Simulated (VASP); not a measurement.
VASP 6.6.1 run: LuP

INCAR

```
ISMEAR = -1
NELM = 120
LMAXMIX = 4
LCHARG = .FALSE.
ISIF = 2
LASPH = .TRUE.
PREC = Accurate
SIGMA = 0.02
LREAL = .FALSE.
NELECT = 14.5
GGA = PE
NSW = 0
IBRION = -1
ENCUT = 520
EDIFF = 1E-7
LWAVE = .FALSE.
NBANDS = 14
```

KPOINTS

```
KPOINTS created by Atomic Simulation Environment
0
Gamma
8 8 8
0 0 0
```

POSCAR

```
Lu P
 1.0000000000000000
     0.0000000000000000    3.0687482069000001    3.0687482069000001
     2.9153107966000000    0.0000000000000000    3.0687482069000001
     2.9153107966000000    3.0687482069000001    0.0000000000000000
 Lu  P
   1   1
Cartesian
  0.0000000000000000  0.0000000000000000  0.0000000000000000
  1.4576553983000000  1.5343741034499998  1.5343741034499998
```

The recommended PBE PAW datasets give the neutral cell 14 valence electrons.

Command

```
mpirun -np 1 vasp_std
```

OSZICAR

```
N       E                     dE             d eps       ncg     rms          rms(c)
DAV:   1     0.463767030178E+02    0.46377E+02   -0.64119E+03  2472   0.101E+03
DAV:   2    -0.871536827206E+01   -0.55092E+02   -0.51529E+02  2810   0.398E+02
DAV:   3    -0.110348800840E+02   -0.23195E+01   -0.23087E+01  2588   0.539E+01
DAV:   4    -0.110569259404E+02   -0.22046E-01   -0.22023E-01  2394   0.374E+00
DAV:   5    -0.110573058309E+02   -0.37989E-03   -0.37980E-03  2312   0.478E-01    0.248E+01
DAV:   6    -0.102236587554E+02    0.83365E+00   -0.16893E+00  2866   0.117E+01    0.156E+01
DAV:   7    -0.102245641836E+02   -0.90543E-03   -0.39027E-01  2836   0.600E+00    0.447E+00
DAV:   8    -0.102179867699E+02    0.65774E-02   -0.44227E-02  2866   0.227E+00    0.296E-01
DAV:   9    -0.102182344520E+02   -0.24768E-03   -0.19437E-03  2462   0.332E-01    0.741E-02
DAV:  10    -0.102183235460E+02   -0.89094E-04   -0.18407E-04  2832   0.118E-01    0.510E-02
DAV:  11    -0.102183420925E+02   -0.18546E-04   -0.46983E-05  2776   0.789E-02    0.238E-02
DAV:  12    -0.102183424812E+02   -0.38872E-06   -0.31341E-06  2556   0.122E-02    0.550E-03
DAV:  13    -0.102183425889E+02   -0.10774E-06   -0.29729E-07  2516   0.543E-03    0.145E-03
DAV:  14    -0.102183424777E+02    0.11127E-06   -0.48332E-08  1482   0.335E-03    0.455E-04
DAV:  15    -0.102183425211E+02   -0.43401E-07   -0.14685E-08  1204   0.281E-03
   1 F= -.10218343E+02 E0= -.10217949E+02  d E =-.787791E-03
```

From OUTCAR

```
k-points           NKPTS =     59   k-points in BZ     NKDIM =     59   number of bands    NBANDS=     14

   NELECT =      14.5000    total number of electrons

   dimension x,y,z NGX =    32 NGY =   32 NGZ =   32
   dimension x,y,z NGXF=    64 NGYF=   64 NGZF=   64

  energy-cutoff  :      520.00
  volume of cell :       54.91
      direct lattice vectors                 reciprocal lattice vectors
     0.000000000  3.068748207  3.068748207    -0.171508300  0.162932885  0.162932885
     2.915310797  0.000000000  3.068748207     0.171508300 -0.162932885  0.162932885
     2.915310797  3.068748207  0.000000000     0.171508300  0.162932885 -0.162932885

 k-points in reciprocal lattice and weights: KPOINTS created by Atomic Simulation Env
   0.00000000  0.00000000  0.00000000       0.002
   0.12500000  0.00000000  0.00000000       0.016
   0.25000000  0.00000000  0.00000000       0.016
   0.37500000  0.00000000  0.00000000       0.016
   0.50000000  0.00000000  0.00000000       0.008
   0.12500000  0.12500000  0.00000000       0.008
   0.25000000  0.12500000  0.00000000       0.031
   0.37500000  0.12500000  0.00000000       0.031
   ...

 E-fermi :   3.5207

 k-point     1 :       0.0000    0.0000    0.0000
  band No.  band energies     occupation
      1     -23.7923      2.00000
      2     -23.7768      2.00000
      3     -23.7767      2.00000
      4      -7.7102      2.00000
      5       0.5913      2.00000
      6       0.5913      2.00000
      7       0.6717      2.00000
      8       4.4492      0.00000
      9       5.2074      0.00000
     10       5.6695      0.00000
     11       8.9814      0.00000
     12       8.9814      0.00000
     13       9.3575      0.00000
     14      11.0761      0.00000

 k-point     2 :       0.1250    0.0000    0.0000
  band No.  band energies     occupation
      1     -23.7993      2.00000
      2     -23.7828      2.00000
      3     -23.7788      2.00000
      4      -7.5833      2.00000
      5       0.2530      2.00000
      6       0.6399      2.00000
      7       0.7153      2.00000
      8       5.0457      0.00000
      9       5.1032      0.00000
     10       5.5364      0.00000
     11       8.6921      0.00000
     12       9.3603      0.00000
     13       9.4800      0.00000
     14      10.1870      0.00000

 k-point     3 :       0.2500    0.0000    0.0000
  band No.  band energies     occupation
      1     -23.8243      2.00000
      2     -23.7892      2.00000
      3     -23.7837      2.00000
      4      -7.2624      2.00000
      5      -0.3460      2.00000
      6       0.7371      2.00000
      7       0.8656      2.00000
      8       5.0788      0.00000
      9       5.2869      0.00000
     10       6.1012      0.00000
     11       7.7229      0.00000
     12       9.0399      0.00000
     13       9.2380      0.00000
     14       9.4154      0.00000

 k-point     4 :       0.3750    0.0000    0.0000
  band No.  band energies     occupation
      1     -23.8515      2.00000
      2     -23.7930      2.00000
      3     -23.7887      2.00000
      4      -6.9178      2.00000
      5      -0.7454      2.00000
      6       0.8002      2.00000
      7       0.9898      2.00000
      8       5.4361      0.00000
      9       5.4663      0.00000
     10       5.7068      0.00000
     11       7.0715      0.00000
     12       8.1215      0.00000
     13       8.1635      0.00000
     14      10.3420      0.00000

 ...

  Total        3.9562528      3.5825751      3.5825751      0.0000000      0.0000000      0.0000000
  in kB      115.4402465    104.5366354    104.5366354      0.0000000      0.0000000      0.0000000
  external PRESSURE =     108.1711724 kB  Pullay stress =       0.0000000 kB

 POSITION                                       TOTAL-FORCE (eV/Angst)
 -----------------------------------------------------------------------------------
      0.00000      0.00000      0.00000        -0.000000     -0.000000     -0.000000
      1.45766      1.53437      1.53437         0.000000      0.000000      0.000000
 -----------------------------------------------------------------------------------
    total drift:                                0.000000     -0.000000     -0.000000

  FREE ENERGIE OF THE ION-ELECTRON SYSTEM (eV)
  ---------------------------------------------------
  free  energy   TOTEN  =       -10.2183425211 eV

  energy  without entropy=      -10.2175547299  energy(sigma->0) =      -10.21794863
```

It converged. Results: pressure 10.8 GPa.

The cell is charged and sits in a uniform background.

On sound settings PBE gives a gap of 1.48 eV on its mesh and a pressure of 4.2 GPa for the intended cell.

The run took about 69 s on one core of a shared host (Intel Xeon Platinum 8488C) and held 0.18 GiB at most.
